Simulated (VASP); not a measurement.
Bulk CdTe (zinc blende), strained like a (001) film but with no vacuum or surfaces. The strain is uniaxial and in-plane, along a face diagonal of the cubic cell, with the in-plane axis across it held fixed, and the normal axis and ions relaxed with PBEsol. Gaps from mBJ in VASP (PAW), over mesh and path in the film cell's folded zone.

Unless said otherwise, spin-orbit coupling is left out, though it shifts the bands of the heavy elements here.

| strain (%) | gap (eV) |
|---|---|
| -1 | 1.771 |
| +1 | 1.780 |

**Question.** Take the line through the two rows and predict the gap at +2 %.

**Answer.** The slope is 0.005 eV per cent, which gives about 1.78 eV at +2 %. The run gave 1.75 eV, -0.03 eV from the line. The line fails because its two points lie on either side of zero strain: strain of either sign splits the top of the valence band and lowers the gap, so the slope between them isn't the slope on either side.

The compound is CdTe in the zinc blende structure. The cell was not relaxed at this level.
